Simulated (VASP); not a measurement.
A VASP calculation is set up with these files.

File POSCAR:
```
K
1
   -2.6927498705     2.6928495485     2.6927946252
    2.6928456130    -2.6927851703     2.6928138360
    2.6927653257     2.6928427598    -2.6927949335
K
1
Direct
  0.0000000000   0.0000000000   0.0000000000
```

### INCAR
```
SYSTEM = K
PREC = Accurate
ENCUT = 400
EDIFF = 1E-6
NELM = 100
ALGO = Normal
LREAL = .FALSE.
LASPH = .TRUE.
ISMEAR = 1
SIGMA = 0.1
GGA = PE
LWAVE = .FALSE.
LCHARG = .FALSE.
ISIF = 2
```

### KPOINTS
```
Automatic mesh
0
Gamma
7 7 7
0 0 0
```

POTCAR, in this order: K_sv (PBE.64 set). Program: vasp_std.

### Question
One choice in this input is risky. Which, and does it do harm here?

### Answer
The risk: the lattice vectors carry noise above the default SYMPREC. Here it harms the cost but not the result: VASP finds only 4 of the 48 symmetry operations of the bcc cell, so it must treat 100 irreducible k-points instead of 20. The run (PBE GGA, plane waves, VASP's PBE PAW potentials (set 64)) still converges to practically the same energy and pressure as with clean lattice vectors.
**OSZICAR**
```
       N       E                     dE             d eps       ncg     rms          rms(c)
DAV:   1     0.380308494505E+02    0.38031E+02   -0.32329E+03  1608   0.696E+02
DAV:   2     0.719062994262E-01   -0.37959E+02   -0.37815E+02  1608   0.194E+02
DAV:   3    -0.102506408288E+01   -0.10970E+01   -0.10949E+01  2696   0.297E+01
DAV:   4    -0.104465796515E+01   -0.19594E-01   -0.19605E-01  2440   0.300E+00
DAV:   5    -0.104483628532E+01   -0.17832E-03   -0.17832E-03  2768   0.195E-01    0.185E+00
DAV:   6    -0.104513200732E+01   -0.29572E-03   -0.12385E-03  2560   0.257E-01    0.114E+00
DAV:   7    -0.104554380113E+01   -0.41179E-03   -0.27184E-03  2568   0.378E-01    0.526E-02
DAV:   8    -0.104561411016E+01   -0.70309E-04   -0.12448E-04  2480   0.151E-01    0.158E-02
DAV:   9    -0.104562342457E+01   -0.93144E-05   -0.13744E-05  2608   0.274E-02    0.427E-03
DAV:  10    -0.104562296776E+01    0.45681E-06   -0.13061E-06  2360   0.105E-02
   1 F= -.10456230E+01 E0= -.10454755E+01  d E =-.442404E-03
```

The compound is K in the bcc structure. The cell was not relaxed at this level.
